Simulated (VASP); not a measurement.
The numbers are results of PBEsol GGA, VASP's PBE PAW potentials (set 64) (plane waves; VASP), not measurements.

VASP input:

### KPOINTS
```
k-points along high-symmetry lines
12
Line-mode
Reciprocal
  0.000000   0.000000   0.000000 ! GAMMA
 -0.500000  -0.500000  -0.500000 ! T

 -0.500000  -0.500000  -0.500000 ! T
 -0.500000  -0.179681  -0.820319 ! H_2

 -0.179681   0.179681  -0.500000 ! H_0
  0.000000   0.000000  -0.500000 ! L

  0.000000   0.000000  -0.500000 ! L
  0.000000   0.000000   0.000000 ! GAMMA

  0.000000   0.000000   0.000000 ! GAMMA
  0.000000   0.339840  -0.339841 ! S_0

 -0.339840   0.000000  -0.660160 ! S_2
 -0.500000   0.000000  -0.500000 ! F

 -0.500000   0.000000  -0.500000 ! F
  0.000000   0.000000   0.000000 ! GAMMA
```

**INCAR**
```
SYSTEM = MoSe2
PREC = Accurate; ENCUT = 400; LREAL = .FALSE.
LASPH = .TRUE.; ICHARG = 11
EDIFF = 1E-7; NELM = 100; ALGO = Normal
LMAXMIX = 4
ISMEAR = 0; SIGMA = 0.05
GGA = PS
LWAVE = .FALSE.; LCHARG = .FALSE.; LORBIT = 11
```

**POSCAR**
```
MoSe2
1
    1.6360358410     0.9445658659     6.5250202694
   -1.6360358410     0.9445658659     6.5250202694
    0.0000000000    -1.8891317317     6.5250202694
Mo Se
1 2
Direct
  0.6668101381   0.6668101381   0.6668101381
  0.4184738387   0.4184738387   0.4184738387
  0.2483860232   0.2483860232   0.2483860232
```

POTCAR, in this order: Mo_sv Se (PBE.64 set). Program: vasp_std. Read from the step before: CHGCAR.

Output of the run:

### OSZICAR
```
       N       E                     dE             d eps       ncg     rms          rms(c)
DAV:   1     0.136947388427E+03    0.13695E+03   -0.13617E+04  3448   0.115E+03
DAV:   2    -0.159117499683E+02   -0.15286E+03   -0.15061E+03  3872   0.292E+02
DAV:   3    -0.201481024449E+02   -0.42364E+01   -0.42034E+01  3266   0.455E+01
DAV:   4    -0.202036189738E+02   -0.55517E-01   -0.55014E-01  3635   0.476E+00
DAV:   5    -0.202041110676E+02   -0.49209E-03   -0.49195E-03  3261   0.399E-01
DAV:   6    -0.202041160505E+02   -0.49829E-05   -0.49827E-05  3680   0.446E-02
DAV:   7    -0.202041161556E+02   -0.10516E-06   -0.10519E-06  3305   0.518E-03
DAV:   8    -0.202041161585E+02   -0.28158E-08   -0.27831E-08  2928   0.749E-04
   1 F= -.20204116E+02 E0= -.20204116E+02  d E =-.184922E-22
```

File OUTCAR:
```
 val. band max:        6.2809958044   @ k =  -0.5000  -0.5000  -0.5000

 cond. band min:       7.1568444218   @ k =   0.0000   0.1854  -0.1854



 k-point     1 :       0.0000    0.0000    0.0000
  band No.  band energies     occupation
      1     -54.7468      2.00000
      2     -28.9635      2.00000
      3     -28.7480      2.00000
      4     -28.7480      2.00000
      5      -8.5738      2.00000
      6      -7.2031      2.00000
      7      -0.1934      2.00000
      8       3.7932      2.00000
      9       3.7932      2.00000
     10       4.7945      2.00000
     11       4.7945      2.00000
     12       5.1450      2.00000
     13       5.4083      2.00000
     14       8.8370      0.00000
     15       8.8370      0.00000
     16       9.2334      0.00000
     17       9.2334      0.00000

 k-point     2 :      -0.0455   -0.0455   -0.0455
  band No.  band energies     occupation
      1     -54.7468      2.00000
      2     -28.9635      2.00000
      3     -28.7480      2.00000
      4     -28.7480      2.00000
      5      -8.5699      2.00000
      6      -7.2098      2.00000
      7      -0.1778      2.00000
      8       3.7928      2.00000
      9       3.7928      2.00000
     10       4.7951      2.00000
     11       4.7951      2.00000
     12       5.0185      2.00000
     13       5.5124      2.00000
     14       8.8385      0.00000
     15       8.8385      0.00000
     16       9.2311      0.00000
     17       9.2311      0.00000

 k-point     3 :      -0.0909   -0.0909   -0.0909
  band No.  band energies     occupation
      1     -54.7468      2.00000
      2     -28.9634      2.00000
      3     -28.7480      2.00000
      4     -28.7480      2.00000
      5      -8.5583      2.00000
      6      -7.2297      2.00000
      7      -0.1313      2.00000
      8       3.7919      2.00000
      9       3.7919      2.00000
     10       4.7968      2.00000
     11       4.7968      2.00000
     12       4.7968      2.00000
...
```

The density is held fixed in this step, so its total energy and stress have no physical meaning. Without a dispersion term in the relaxation, distances and binding between the weakly bound layers, chains or molecules are unreliable, and so is what depends on them.

The structure comes from a computed database's MoSe2 entry (R3m); how it stands against other phases isn't given here. It was relaxed first, which changed the volume by -8 %.
